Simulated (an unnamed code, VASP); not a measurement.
# InP (2H polytype (invented)): VASP beside the unnamed code, part 2 of 2

Aim: how closely do two programs agree when they are given the same cell, functional and k mesh? The cell is generated by rule, not measured, and may not be a known phase. The cell is taken from a series of runs on this material, whose earlier steps may have relaxed, scaled, displaced or heated it; both programs get it as it stands.

VASP 6.6.1 and the unnamed code.

So far: The starting structure; VASP: relaxation of cell and atoms, r2SCAN.

**3. The unnamed code: relaxation of cell and atoms, r2SCAN**

Level of this step: the unnamed code beside VASP: Kohn-Sham DFT, plane waves, r2SCAN (unnamed code).

The unnamed code runs on its PAW soft_1 files.

The same cell, functional and mesh now go to the unnamed code, which takes its cutoff from its data sets.

Input file input.yaml:

```yaml
crystal:
  lattice:
    - [4.1712551887, 0.0, 0.0]
    - [-2.0856275944, 3.6124129591, 0.0]
    - [0.0, 0.0, 6.8427184071]
  atoms:
    - { symbol: In, position: [0.3333333333, 0.6666666667, 0.0001977284] }
    - { symbol: In, position: [0.6666666667, 0.3333333333, 0.5001977284] }
    - { symbol: P, position: [0.3333333333, 0.6666666667, 0.3748022716] }
    - { symbol: P, position: [0.6666666667, 0.3333333333, 0.8748022716] }
kpoints:
  mp_grid: { grid: [6, 6, 4] }
hamiltonian:
  xc: r2scan
  pseudopotentials: { kind: paw, paw: { folder: soft_1 } }
scf:
  occupations: { method: fixed }
output:
  forces: true
  stress: true
  eigenvalues: true
relax:
  adjacent_minimum: "off"
  f_tol: 0.001
  max_steps: 60
  cell: { stress_tol: 0.01 }
```

Launch:

```console
> dft run input.yaml --threads 4 --pin off --max-ram 9216MiB --backend cpu --events-out ev --progress --plain --runs-dir out
```

Numbers of over 12 decimals in the logs are rounded to 6 here.

The log of the run:

```text
Engine: dft, x86_64-unknown-linux-gnu
Pseudopotentials: kind: paw
Pseudopotential: In, paw, valence charge 13, recommended cutoff 500 eV (meta_gga), soft_1/In.paw
Pseudopotential: P, paw, valence charge 5, recommended cutoff 500 eV (meta_gga), soft_1/P.paw
Functional definition: r2SCAN
  parameter k0 = 0.174
  parameter k1 = 0.065
  parameter a1 = 4.9479
  exchange = r2scan_x(k0 = k0, k1 = k1, a1 = a1)
  correlation = r2scan_c
Crystal: 4 atoms, lattice volume = 103.108 Å³
Basis set: ecut = 500 eV, 2623 PW (Γ), exchange–correlation on 128×128×200 points (64 copies of the dense FFT grid, shifted against one another)
Bands: 22, of which v1, the nominal top of the filled ones, is band 18 counted from 1 (17 counted from 0)
Symmetry: 12 space group operations
Space group: P63mc (ITA 186), of the structure as read, at distance tolerance 4.7e-5 Å
k-points: 21 of 144 (time reversal used)
Non-local potential: In, projectors of the file, l = 0: 2, l = 1: 2, l = 2: 2, l = 3: 1
Non-local potential: P, projectors of the file, l = 0: 2, l = 1: 2, l = 2: 1
PAW form: soft (Blöchl's): semilocal exchange-correlation on the pseudo side does not see the compensation charge
PAW frozen core: In, regenerated for the run's functional (the file was generated under x = pbe(κ = 0.804, μ = 0.219515), c = pbe(β = 0.066725))
PAW frozen core: P, regenerated for the run's functional (the file was generated under x = pbe(κ = 0.804, μ = 0.219515), c = pbe(β = 0.066725))
PAW one-centre angular grid: In, 590 points (default); XC on 160 Gauss nodes
PAW one-centre angular grid: P, 302 points (default); XC on 160 Gauss nodes
Initial density: superposition of atomic densities (chi_scale 0.1, normalization cell, long waves kept (reshape's long-wave potential 0.00 eV rms))
Initial wavefunctions: pseudopotential atomic-orbital guess
Functional: x = r2scan, c = r2scan; τ floored in thin density (d = 2e-4 eV/Å³)
SCF iter   1: F=—  HF=-12743.747210 eV  |F-HF|=—  |Δ(HF+E_count)|=         —  Δρ=3.53e-2  dr2=1.63e0  dr2_τ=4.50e-2  ethr=3.10e-3  ⟨swp⟩=5.1  Hψ=2067  notcnv=0  defer=39
preconditioner: auto → Resta (q_TF=auto, 2.289 Å⁻¹)  ε∞=3.5  [insulator: Δε(μ)=1.200 eV  Ē_g=13.741 eV  n_scr=22 (ndim 8)  ℏωp=21.9 eV  f_vac=0.000  ε∞_Penn≈3.5]
SCF iter   2: F=—  HF=-12743.548794 eV  |F-HF|=—  |Δ(HF+E_count)|=   1.98e-1  Δρ=1.98e-2  dr2=3.94e-1  dr2_τ=2.61e-3  ethr=3.10e-3  ⟨swp⟩=2.4  Hψ=769  notcnv=0  defer=38
SCF iter   3: F=—  HF=-12743.571386 eV  |F-HF|=—  |Δ(HF+E_count)|=   2.26e-2  Δρ=3.81e-3  dr2=1.92e-2  dr2_τ=4.33e-4  ethr=1.10e-3  ⟨swp⟩=2.0  Hψ=597  notcnv=0  defer=40
SCF iter   4: F=—  HF=-12743.573654 eV  |F-HF|=—  |Δ(HF+E_count)|=   2.27e-3  Δρ=7.35e-4  dr2=8.90e-4  dr2_τ=1.56e-5  ethr=5.33e-5  ⟨swp⟩=2.8  Hψ=692  notcnv=0  defer=41
SCF iter   5: F=—  HF=-12743.573917 eV  |F-HF|=—  |Δ(HF+E_count)|=   2.63e-4  Δρ=2.58e-4  dr2=5.72e-5  dr2_τ=1.05e-6  ethr=2.47e-6  ⟨swp⟩=2.0  Hψ=843  notcnv=0  defer=40
SCF iter   6: F=—  HF=-12743.573928 eV  |F-HF|=—  |Δ(HF+E_count)|=   1.03e-5  Δρ=4.97e-5  dr2=2.76e-6  dr2_τ=5.18e-8  ethr=1.59e-7  ⟨swp⟩=2.0  Hψ=837  notcnv=0  defer=32
SCF iter   7: F=-12743.573929 eV  HF=-12743.573929 eV  |F-HF|=2.17e-8  |Δ(HF+E_count)|=   1.12e-6  Δρ=7.43e-6  dr2=7.70e-8  dr2_τ=1.15e-9  ethr=2.78e-10  ⟨swp⟩=9.2  Hψ=3212  notcnv=0
SCF 1 converged in 7 iterations: F = -12743.573929 eV  dr2 = 7.70e-8
  greatest PAW one-centre occupation: 0.981 electrons in one spin orbital (limit 2), on the In atom at site 0 (counted from 0), in its partial waves of l = 2
relax step   1: F+E_penalty+E_count = -12743.57392868 eV  Δ(F+E_penalty+E_count) = +0.000e0 eV  max|allowed force component| = 4.926e-4 eV/Å  Δτ_max = 0.0000 Å  P = -0.020 GPa  Ω = 103.108 Å³  (7 SCF iters, dr2 threshold 1.00e-7 eV, accepted)
[...]
relax step   2: F+E_penalty+E_count = -12743.57393443 eV  Δ(F+E_penalty+E_count) = -5.748e-6 eV  max|allowed force component| = 4.381e-4 eV/Å  Δτ_max = 0.0003 Å  P = +0.006 GPa  Ω = 103.068 Å³  energy of the carried Pulay correction = +2.127e-6 eV  (5 SCF iters, dr2 threshold 2.53e-9 eV, accepted)
[...]
relax step   3: F+E_penalty+E_count = -12743.57393466 eV  Δ(F+E_penalty+E_count) = -2.331e-7 eV  max|allowed force component| = 1.171e-4 eV/Å  Δτ_max = 0.0001 Å  P = +0.000 GPa  Ω = 103.077 Å³  energy of the carried Pulay correction = +1.647e-6 eV  (5 SCF iters, dr2 threshold 2.58e-10 eV, accepted)
[...]
relax step   4: F+E_penalty+E_count = -12743.57393310 eV  Δ(F+E_penalty+E_count) = +1.559e-6 eV  max|allowed force component| = 1.183e-4 eV/Å  Δτ_max = 0.0000 Å  P = +0.000 GPa  Ω = 103.077 Å³  stress off target by 5.38e-4 GPa  SCF on the basis re-selected at this cell (its energy is not comparable with the rows above)  (6 SCF iters)
basis re-selected at this cell: Δ(F+E_penalty+E_count) = +1.559e-6 eV, ΔP = -0.000 GPa vs the last step (what re-selecting the basis moved, of the pressure what is left beyond the Pulay correction that the steps carried, after the strain that the cell walked since its last selection, with what the two solves' SCF thresholds leave and, on support functions, any second-order correction that the steps lacked; it is no m [...]
SCF converged after 6 iterations
Free energy (F): -12743.573933 eV
Harris-Foulkes:  -12743.573933 eV  (|F-HF|=3.64e-12)
Internal energy: -12743.573933 eV  (E = F + TS)
E sigma→0 (E₀):  -12743.573933 eV
Fermi energy:    6.602330 eV
--- Per-component energies (eV) ---
  E_band       = -130.589458
  E_kinetic    = 573.698649
  E_local      = -2697.807636  (includes V_loc(G=0)·N_el)
  E_nonlocal   = 718.390890
  E_hartree    = 1084.031753
  E_xc         = -398.275915
  E_vxc        = -318.314927  (∫ρ·V_xc dr)
  E_paw        = -9605.562786  (= ΣΔE_a)
  E_vpaw       = -593.306573  (= ΣTr[D̂ρ^β])
  E_aug_tail   = -0.000161  (compensation charges beyond the density's cutoff)
  E_vtau       = 18.686773  (kinetic-family band-sum trace: ∫τ·v_τ [+ j·A + Jᵃ·Aᵃ] dr)
  E_ewald      = -2419.798142
  E_core_change = 1.749415  (= ΣΔE_core)
  E_smearing   = -0.000000  (= −TS)
  E_closure    = 0.000000  (closes the sum)
  Σ components = -12743.573933   (vs F -12743.573933, Δ=0.00e0)
--- Forces (eV/Å), atoms counted from 1 ---
  atom   1  In    -0.00000000    -0.00000000    -0.00011672
  atom   2  In     0.00000000     0.00000000    -0.00011672
  atom   3  P     -0.00000000    -0.00000000     0.00011981
  atom   4  P      0.00000000     0.00000000     0.00011981
  max |Σ_I F_I| component: 6.17e-6 eV/Å
--- Stress (GPa, compression-positive) ---
       -0.000227       0.000000       0.000000
        0.000000      -0.000227       0.000000
        0.000000       0.000000       0.000538
  P = ⅓ Tr σ = 0.0000 GPa (0.000 kbar)
--- Band table (eV; the first three rows and the last of 21) ---
  k-point 0: bands = [... 14 lower, 5.5633, 6.4958, 6.6023, 6.6023, 7.6949, 8.1455, 10.8789, 10.8789]
  k-point 1: bands = [... 14 lower, 5.6929, 5.6929, 6.4214, 6.4214, 8.3110, 8.7295, 11.0375, 11.0375]
  k-point 2: bands = [... 14 lower, 6.0324, 6.0324, 6.0324, 6.0324, 8.7368, 8.7368, 11.4859, 11.4859]
  k-point 20: bands = [... 14 lower, 3.3328, 3.3328, 5.1245, 5.1245, 9.4624, 9.4624, 11.5508, 11.5508]
--- Relaxed structure (3 steps of the walk, 3 accepted, 1 SCFs on fresh bases) ---
  F+E_penalty+E_count = -12743.57393310 eV   max|allowed force component| = 1.183e-4 eV/Å   (the final SCF, on the basis selected at the relaxed cell)
  cell:  # Å, volume = 103.0770 Å³
    - [4.170368, 2.8861525019585268e-11, 0]
    - [-2.085184, 3.611645, 0]
    - [0, 0, 6.843562]
  atoms:
    - { symbol: In, position: [0.333333, 0.666667, 0.000222846] }
    - { symbol: In, position: [0.666667, 0.333333, 0.500223] }
    - { symbol: P, position: [0.333333, 0.666667, 0.374777] }
    - { symbol: P, position: [0.666667, 0.333333, 0.874777] }
```

It took 22 s on 4 threads of Intel Xeon at 2.50GHz (Skylake/Cascade Lake), shared host; peak memory 0.59 GiB.

**4. Side by side**

Known differences besides the potentials themselves: VASP keeps PBE cores, the unnamed code makes them for the functional; fixed occupations in the unnamed code, narrow Gaussian smearing in VASP; the cutoff is 500 eV in the unnamed code and 550 eV in VASP; the unnamed code adds a Pulay correction to the stress that steers its cell, VASP none. Total energies have different zeros and are not compared.

The two programs side by side:

```
                                         quantity  unnamed   VASP  difference
                                      volume (Å³)  103.08  102.88     +0.19 %
edge a after relaxation, in the typed setting (Å)   4.170   4.168     +0.06 %
edge c after relaxation, in the typed setting (Å)   6.844   6.838     +0.07 %
```

**5. What came out**

```
difference in volume (relaxation of cell and atoms, r2SCAN) : 0.19 %
```

The difference in volume is 0.19 % (relaxation of cell and atoms, r2SCAN), within the 1.2 % picked in this series as the mark of a large difference, as far as the stopping tolerances let one tell. 1 further pair of this series is not shown here. How closely two codes agree says nothing of how well the functional describes the real material.

[Lines on the potential files, build, host, timing and source positions are cut from VASP's logs without a mark.]

[Logs are printed without paths, hosts, clocks, repeated set-up lines and the standing remarks that a program may print on its own settings, such as how far it seeks lower states.]

[Hosts, paths, dates, database ids (printed as entryN), source tags and the programs' standing remarks are cut or masked in the printed files.]

[VASP runs that did not converge can be left out without a line of their own.]
